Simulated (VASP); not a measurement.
Level of theory: PBE GGA, VASP's PBE PAW potentials (set 64) (plane waves; VASP).

Input for VASP

POSCAR:
```
CsH
1.0
  0.0000000000   3.2078216527   3.2078216527
  3.2078216527   0.0000000000   3.2078216527
  3.2078216527   3.2078216527   0.0000000000
Cs H
1 1
Cartesian
  0.0000000000   0.0000000000   0.0000000000
  3.2078216527   3.2078216527   3.2078216527
```

### KPOINTS
```
Automatic mesh
0
Gamma
7 7 7
0 0 0
```

**INCAR**
```
# general
SYSTEM  = CsH
PREC    = Accurate
ENCUT   = 400
LREAL   = .FALSE.
LASPH   = .TRUE.

# electronic loop
EDIFF   = 1E-6
NELM    = 100
ALGO    = Normal
LMAXMIX = 4

# smearing
ISMEAR  = 0
SIGMA   = 0.05

# functional
GGA     = PE

# output
LWAVE   = .FALSE.
LCHARG  = .TRUE.
```

POTCAR, in this order: Cs_sv H (PBE.64 set). Program: vasp_std.

Output of the run:

File OSZICAR:
```
       N       E                     dE             d eps       ncg     rms          rms(c)
DAV:   1     0.458656491530E+02    0.45866E+02   -0.37967E+03   360   0.762E+02
DAV:   2    -0.234080615035E+01   -0.48206E+02   -0.47046E+02   499   0.125E+02
DAV:   3    -0.535777022460E+01   -0.30170E+01   -0.30155E+01   415   0.385E+01
DAV:   4    -0.538064616960E+01   -0.22876E-01   -0.22875E-01   539   0.375E+00
DAV:   5    -0.538069209019E+01   -0.45921E-04   -0.45920E-04   458   0.116E-01    0.376E+00
DAV:   6    -0.466852468324E+01    0.71217E+00   -0.81978E-01   395   0.376E+00    0.157E+00
DAV:   7    -0.452722605722E+01    0.14130E+00   -0.90154E-01   401   0.344E+00    0.663E-01
DAV:   8    -0.455335417476E+01   -0.26128E-01   -0.76727E-02   380   0.134E+00    0.311E-01
DAV:   9    -0.454902603180E+01    0.43281E-02   -0.20567E-02   476   0.633E-01    0.429E-02
DAV:  10    -0.454948130977E+01   -0.45528E-03   -0.23727E-03   439   0.233E-01    0.696E-02
DAV:  11    -0.454937517527E+01    0.10613E-03   -0.38297E-04   393   0.854E-02    0.154E-02
DAV:  12    -0.454937144269E+01    0.37326E-05   -0.84511E-05   393   0.410E-02    0.198E-03
DAV:  13    -0.454937184069E+01   -0.39801E-06   -0.20391E-06   482   0.749E-03
   1 F= -.45493718E+01 E0= -.45493718E+01  d E =-.200640E-10
```

File OUTCAR:
```
------------------------ aborting loop because EDIFF is reached ----------------------------------------
  FORCE on cell =-STRESS in cart. coord.  units (eV):
  Direction    XX          YY          ZZ          XY          YZ          ZX
  --------------------------------------------------------------------------------------
  Total       -0.0008758     -0.0008758     -0.0008758      0.0000000     -0.0000000      0.0000000
  in kB       -0.0212543     -0.0212543     -0.0212543      0.0000000     -0.0000000      0.0000000
  external PRESSURE =      -0.0212543 kB  Pullay stress =       0.0000000 kB
  volume of cell :       66.02
      direct lattice vectors                 reciprocal lattice vectors
     0.000000000  3.207821653  3.207821653    -0.155869015  0.155869015  0.155869015
     3.207821653  0.000000000  3.207821653     0.155869015 -0.155869015  0.155869015
     3.207821653  3.207821653  0.000000000     0.155869015  0.155869015 -0.155869015
 POSITION                                       TOTAL-FORCE (eV/Angst)
 -----------------------------------------------------------------------------------
      0.00000      0.00000      0.00000         0.000000      0.000000      0.000000
      3.20782      3.20782      3.20782        -0.000000     -0.000000     -0.000000
 -----------------------------------------------------------------------------------
    total drift:                               -0.000000      0.000000      0.000000
  FREE ENERGIE OF THE ION-ELECTRON SYSTEM (eV)
  ---------------------------------------------------
  free  energy   TOTEN  =        -4.5493718407 eV

  energy  without entropy=       -4.5493718407  energy(sigma->0) =       -4.54937184
```
(Selected blocks of OUTCAR.)

The structure comes from a computed database's CsH entry (Fm-3m); how it stands against other phases isn't given here. It was relaxed first.
